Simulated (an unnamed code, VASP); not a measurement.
## Mg2BeN2: VASP beside the unnamed code

Wanted: the spread between two codes on one cell, functional and k mesh. The cell is generated by rule, not measured, and may not be a known phase. The cell is taken from a series of runs on this material, whose earlier steps may have relaxed, scaled, displaced or heated it; both programs get it as it stands.

Method: plane waves, with VASP 6.6.1 beside it; PBEsol, in the unnamed code.

The structure was built from a prototype and need not be the compound's stable phase.

## 1. The starting structure

It takes space group P-3m1 (No. 164, trigonal). The conventional cell has a = 3.358 Å, b = 3.358 Å, c = 5.088 Å, α = 90.00°, β = 90.00°, γ = 120.00°. Be has 6 N at 2.23 Å nearest. Nearest to Mg lie 4 N at 2.00 to 2.40 Å. Nearest to N lie 4 Mg at 2.00 to 2.40 Å and 3 Be at 2.23 Å. Farther neighbours and most contacts between anions are not listed.

## 2. The unnamed code: zone-centre phonons, PBEsol

The unnamed code runs on its default PAW (the set named soft_2) files.

Second derivatives magnify differences that forces hide, and they need a tight electronic threshold.

input.yaml reads:

```yaml
crystal:
  lattice:
    - [3.3580224891, 2.7e-06, 0.0]
    - [-1.6790135829, 2.908131432, 0.0]
    - [0.0, 0.0, 5.0875578533]
  atoms:
    - { symbol: Be, position: [0.0, 0.0, 0.0] }
    - { symbol: Mg, position: [0.3333333333, 0.6666666667, 0.6874943998] }
    - { symbol: Mg, position: [0.6666666667, 0.3333333333, 0.3125056002] }
    - { symbol: "N", position: [0.3333333333, 0.6666666667, 0.2163585109] }
    - { symbol: "N", position: [0.6666666667, 0.3333333333, 0.7836414891] }
kpoints:
  mp_grid: { grid: [9, 9, 6] }
hamiltonian:
  xc: pbesol
scf:
  occupations: { method: fixed }
output:
  eigenvalues: true
phonons:
  method: dfpt
  dielectric: true
  rigid_motions: translations
  raman: true
```

Run with:

```
$ dft run input.yaml --threads 8 --pin off --max-ram 14336MiB --backend cpu --events-out ev --progress --plain --runs-dir out
```

Numbers of over 12 decimals in the logs are rounded to 6 here.

The program printed:

```text
Engine: dft, aarch64-unknown-linux-gnu
Pseudopotentials: kind: paw
Pseudopotential: Be, paw, valence charge 2, recommended cutoff 420 eV (normal), Be.paw
Pseudopotential: Mg, paw, valence charge 10, recommended cutoff 420 eV (normal), Mg.paw
Pseudopotential: N, paw, valence charge 5, recommended cutoff 420 eV (normal), N.paw
Functional definition: PBEsol
  exchange = pbesol_x
  correlation = pbesol_c
Crystal: 5 atoms, lattice volume = 49.683 Å³
Basis set: ecut = 420 eV, 953 PW (Γ), exchange–correlation on 48×48×72 points (8 copies of the dense FFT grid, shifted against one another)
Bands: 21, of which v1, the nominal top of the filled ones, is band 16 counted from 1 (15 counted from 0)
Symmetry: 12 space group operations
k-points: 140 of 486 (irreducible under 2 space group operations, time reversal used)
Non-local potential: Be, projectors of the file, l = 0: 2, l = 1: 2, l = 2: 1
Non-local potential: Mg, projectors of the file, l = 0: 3, l = 1: 2, l = 2: 1
Non-local potential: N, projectors of the file, l = 0: 2, l = 1: 2, l = 2: 1
PAW form: soft (Blöchl's): semilocal exchange-correlation on the pseudo side does not see the compensation charge
PAW frozen core: Be, regenerated for the run's functional, and the local potential with it (the file was generated under x = pbe(κ = 0.804, μ = 0.219515), c = pbe(β = 0.066725))
PAW frozen core: Mg, regenerated for the run's functional, and the local potential with it (the file was generated under x = pbe(κ = 0.804, μ = 0.219515), c = pbe(β = 0.066725))
PAW frozen core: N, regenerated for the run's functional, and the local potential with it (the file was generated under x = pbe(κ = 0.804, μ = 0.219515), c = pbe(β = 0.066725))
PAW one-centre angular grid: Be, 110 points (default); XC on 64 Gauss nodes
PAW one-centre angular grid: Mg, 110 points (default); XC on 64 Gauss nodes
PAW one-centre angular grid: N, 110 points (default); XC on 64 Gauss nodes
Initial density: superposition of atomic densities (neutral atoms: chi_scale 0, normalization atom), corrected by the library's trained network
Initial wavefunctions: pseudopotential atomic-orbital guess
Functional: x = pbesol(κ = 0.804, μ = 0.123457), c = pbesol(β = 0.046)
SCF iter   1: F=—  HF=-4673.122781 eV  |F-HF|=—  |Δ(HF+E_count)|=         —  Δρ=1.16e-2  dr2=7.11e-2  ethr=1.77e-3  ⟨swp⟩=5.0  Hψ=12440  notcnv=0  defer=410
preconditioner: auto → Resta (q_TF=auto, 2.535 Å⁻¹)  ε∞=4.5  [insulator: Δε(μ)=1.234 eV  Ē_g=11.192 eV  n_scr=22 (ndim 8)  ℏωp=21.1 eV  f_vac=0.000  ε∞_Penn≈4.5]
SCF iter   2: F=—  HF=-4673.102840 eV  |F-HF|=—  |Δ(HF+E_count)|=   1.99e-2  Δρ=2.10e-3  dr2=1.03e-3  ethr=2.22e-4  ⟨swp⟩=2.0  Hψ=4804  notcnv=0  defer=419
SCF iter   3: F=—  HF=-4673.102560 eV  |F-HF|=—  |Δ(HF+E_count)|=   2.79e-4  Δρ=1.02e-3  dr2=3.13e-4  ethr=3.20e-6  ⟨swp⟩=2.0  Hψ=5039  notcnv=0  defer=419
SCF iter   4: F=—  HF=-4673.102540 eV  |F-HF|=—  |Δ(HF+E_count)|=   2.06e-5  Δρ=2.14e-4  dr2=1.82e-5  ethr=9.77e-7  ⟨swp⟩=2.0  Hψ=4955  notcnv=0  defer=395
SCF iter   5: F=—  HF=-4673.102539 eV  |F-HF|=—  |Δ(HF+E_count)|=   3.83e-7  Δρ=3.14e-5  dr2=3.44e-7  ethr=5.70e-8  ⟨swp⟩=2.0  Hψ=4652  notcnv=0  defer=140
SCF iter   6: F=—  HF=-4673.102539 eV  |F-HF|=—  |Δ(HF+E_count)|=   2.07e-7  Δρ=3.52e-6  dr2=7.65e-9  ethr=1.07e-9  ⟨swp⟩=1.9  Hψ=4221  notcnv=0  defer=140
SCF iter   7: F=—  HF=-4673.102539 eV  |F-HF|=—  |Δ(HF+E_count)|=  4.51e-10  Δρ=8.62e-7  dr2=4.43e-10  ethr=2.39e-11  ⟨swp⟩=2.9  Hψ=5696  notcnv=0  defer=140
SCF iter   8: F=-4673.102539 eV  HF=-4673.102539 eV  |F-HF|=9.09e-13  |Δ(HF+E_count)|=  9.09e-12  Δρ=1.49e-7  dr2=1.04e-11  ethr=1.00e-12  ⟨swp⟩=10.7  Hψ=16589  notcnv=0
SCF 1 converged in 8 iterations: F = -4673.102539 eV  dr2 = 1.04e-11
  greatest PAW one-centre occupation: 1.000 electrons in one spin orbital (limit 2), on the Mg atom at site 2 (counted from 0), in its partial waves of l = 0
NSCF: frozen V_eff on 4 k-points
DFPT response loops at Γ: preconditioner auto → Resta (q_TF=auto, 2.535 Å⁻¹)  ε∞=6.7 (no band partly filled); β = 1.00, the filter's whole step (`scf.mixing.beta` (0.50) is not read by the response loops at its default; to damp them type it under 1.00, their step now; it binds the ground state too); Broyden in place of MSR1
── the response to a field inside a basis, on 12×12×8 k-points: an SCF that follows is theirs, and a resumed run solves both again ──
Bands: 17, of which v1, the nominal top of the filled ones, is band 16 counted from 1 (15 counted from 0)
k-points: 312
Initial density: handed on by an earlier stage of this run
Initial wavefunctions: pseudopotential atomic-orbital guess (no wavefunctions were taken with the density)
Eigensolver: Dense (312 Hₖ)
SCF iter   1: F=—  HF=-4673.102512 eV  |F-HF|=—  |Δ(HF+E_count)|=         —  Δρ=3.09e-4  dr2=7.98e-6  ethr=1.00e-1
preconditioner: auto → Resta (q_TF=auto, 2.535 Å⁻¹)  ε∞=6.3  [insulator: Δε(μ)=1.419 eV  Ē_g=9.128 eV  n_scr=22 (ndim 8)  ℏωp=21.1 eV  f_vac=0.000  ε∞_Penn≈6.3]
SCF iter   2: F=—  HF=-4673.102517 eV  |F-HF|=—  |Δ(HF+E_count)|=   4.58e-6  Δρ=1.50e-4  dr2=1.89e-6  ethr=2.49e-8
SCF iter   3: F=—  HF=-4673.102519 eV  |F-HF|=—  |Δ(HF+E_count)|=   2.02e-6  Δρ=4.46e-5  dr2=1.54e-7  ethr=5.92e-9
[...]
E_ewald      = -2163.364423
  E_core_change = 0.183454  (= ΣΔE_core)
  E_smearing   = -0.000000  (= −TS)
  E_closure    = -0.000000  (closes the sum)
  Σ components = -4673.102539   (vs F -4673.102539, Δ=0.00e0)
--- Band table (eV; the first three rows and the last of 140) ---
  k-point 0: bands = [... 12 lower, 6.9946, 7.3213, 7.3213, 8.6483, 10.0036, 11.8983, 14.9229, 14.9229, ... 1 higher]
  k-point 1: bands = [... 12 lower, 7.0156, 7.3042, 7.3042, 7.8389, 10.6744, 11.9636, 14.8745, 14.8745, ... 1 higher]
  k-point 2: bands = [... 12 lower, 7.0689, 7.0689, 7.2575, 7.2575, 11.3730, 12.2885, 14.7846, 14.7846, ... 1 higher]
  k-point 139: bands = [... 12 lower, 4.9893, 5.6799, 7.4968, 7.5196, 12.4673, 13.7476, 15.1895, 15.3318, ... 1 higher]
--- Phonons (Γ-DFPT): 6 representative perturbations + reference, on 140 of 486 k-points (Σ response iterations 17) ---
  k mesh reduced under 2 symmetry operations, with k and −k counted as one. Each operation leaves every solved perturbation unchanged. A smaller set is not considered because the run solves the response to a homogeneous field
  ASR residual: 1.167e-4 → 0.000e0 eV/Å²; symmetrization residual: 1.603e-4 eV/Å²
  ASR residual per site (eV/Å²): 1.17e-4 7.05e-5 7.05e-5 1.01e-4 1.01e-4
  Γ frequencies (cm⁻¹): -212.52 -212.52 -138.27 0.00 0.00 0.00 263.10 263.10 295.51 488.14 565.23 605.61 605.61 605.71 605.71
  ε∞ (high-frequency dielectric tensor):
        6.205403     0.000000    -0.000000
        0.000000     6.205403     0.000000
       -0.000000     0.000000     7.074467
  softest optical mode at Γ: -212.52 cm⁻¹; the repairs (sum rule, projections) moved no ω² at Γ by more than (8.72 cm⁻¹)²
  Born effective charges Z* (e; rows j = field, columns β = displacement):
    site 0:
         2.64247   -0.00000   -0.00000
        -0.00000    2.64247    0.00000
         0.00000   -0.00000    1.82285
    site 1:
         1.57932   -0.00000    0.00000
        -0.00000    1.57932    0.00000
        -0.00000    0.00000    2.07637
    site 2:
         1.57932   -0.00000    0.00000
        -0.00000    1.57932    0.00000
        -0.00000    0.00000    2.07637
    site 3:
        -2.90055    0.00000   -0.00000
         0.00000   -2.90055   -0.00000
         0.00000   -0.00000   -2.98779
    site 4:
        -2.90055    0.00000    0.00000
         0.00000   -2.90055   -0.00000
        -0.00000   -0.00000   -2.98779
  Z* charge neutrality: 1.085e-2 e pre-enforcement
  solved inside a basis spanned on kpoints, on 12×12×8 k-points transformed towards the longest dipole: ε∞ is read to err by 3.2e-2, Z* by 3.0e-2 e (field_mesh: kpoints solves on kpoints); Z* is corrected for what the basis lacks
  Raman tensors (in the event stream and the table raman_tensors.tsv): an entry may err by 2.6e0 Å², one of the second-order susceptibility by 4.3e-20 pm/V (basis, points and sum rule); their sum over the sites missed zero by 3.553e-15 Å² ahead of its enforcement
  optical modes at Γ without the LO–TO term, one row a degenerate level:
      ω (cm⁻¹)  modes    IR ((D/Å)²/amu)  static Raman (Å⁴/amu)  depolarisation
       -212.52      2            62.9709                 0.0000               —
       -138.27      1            42.1314                 0.0000               —
        263.10      2             0.0000                 0.3436           0.750
        295.51      1             0.0000                72.6921           0.194
        488.14      1             0.0000               639.5340           0.059
        565.23      1             3.9663                 0.0000               —
        605.61      2             0.0000                41.0228           0.750
        605.71      2            37.6792                 0.0000               —
  optical modes at Γ + LO–TO along q̂ = [1.0000, 0.0000, 0.0000]:
      ω (cm⁻¹)  modes    IR ((D/Å)²/amu)  static Raman (Å⁴/amu)  depolarisation
       -212.52      1            31.4854                 0.0000               —
       -138.27      1            42.1314                 0.0000               —
        263.10      2             0.0000                 0.3436           0.750
        295.51      1             0.0000                72.6921           0.194
        317.81      1            12.0069                 0.0000               —
        488.14      1             0.0000               639.5340           0.059
        565.23      1             3.9663                 0.0000               —
        605.61      2             0.0000                41.0228           0.750
        605.71      1            18.8396                 0.0000               —
        754.23      1            38.3181                 0.0000               —
  optical modes at Γ + LO–TO along q̂ = [0.0000, 1.0000, 0.0000]:
      ω (cm⁻¹)  modes    IR ((D/Å)²/amu)  static Raman (Å⁴/amu)  depolarisation
       -212.52      1            31.4854                 0.0000               —
       -138.27      1            42.1314                 0.0000               —
        263.10      2             0.0000                 0.3436           0.750
        295.51      1             0.0000                72.6921           0.194
        317.81      1            12.0069                 0.0000               —
        488.14      1             0.0000               639.5340           0.059
        565.23      1             3.9663                 0.0000               —
        605.61      2             0.0000                41.0228           0.750
        605.71      1            18.8396                 0.0000               —
        754.23      1            38.3181                 0.0000               —
  optical modes at Γ + LO–TO along q̂ = [0.0000, 0.0000, 1.0000]:
      ω (cm⁻¹)  modes    IR ((D/Å)²/amu)  static Raman (Å⁴/amu)  depolarisation
       -212.52      2            62.9709                 0.0000               —
        263.10      2             0.0000                 0.3436           0.750
        295.51      1             0.0000                72.6921           0.194
        441.69      1            23.1221                 0.0000               —
        488.14      1             0.0000               639.5340           0.059
        605.61      2             0.0000                41.0228           0.750
        605.71      2            37.6792                 0.0000               —
        620.48      1            22.9755                 0.0000               —
[key lines of the parts left out:]
SCF converged after 8 iterations
Free energy (F): -4673.102539 eV
Fermi energy:    8.648279 eV
```

Wall time 3.9 min (8 threads of Arm Neoverse V2, shared host); peak memory 2.9 GiB.

The column dr2 measures how far the density is from self-consistency, as an energy; F and HF (Harris–Foulkes) agree once it is small.

(Continued in part 2 of 3.)

[Lines on the potential files, build, host, timing and source positions are cut from VASP's logs without a mark.]

[Logs are printed without paths, hosts, clocks, repeated set-up lines and the standing remarks that a program may print on its own settings, such as how far it seeks lower states.]

[Hosts, paths, dates, database ids (printed as entryN), source tags and the programs' standing remarks are cut or masked in the printed files.]

[VASP runs that did not converge can be left out without a line of their own.]
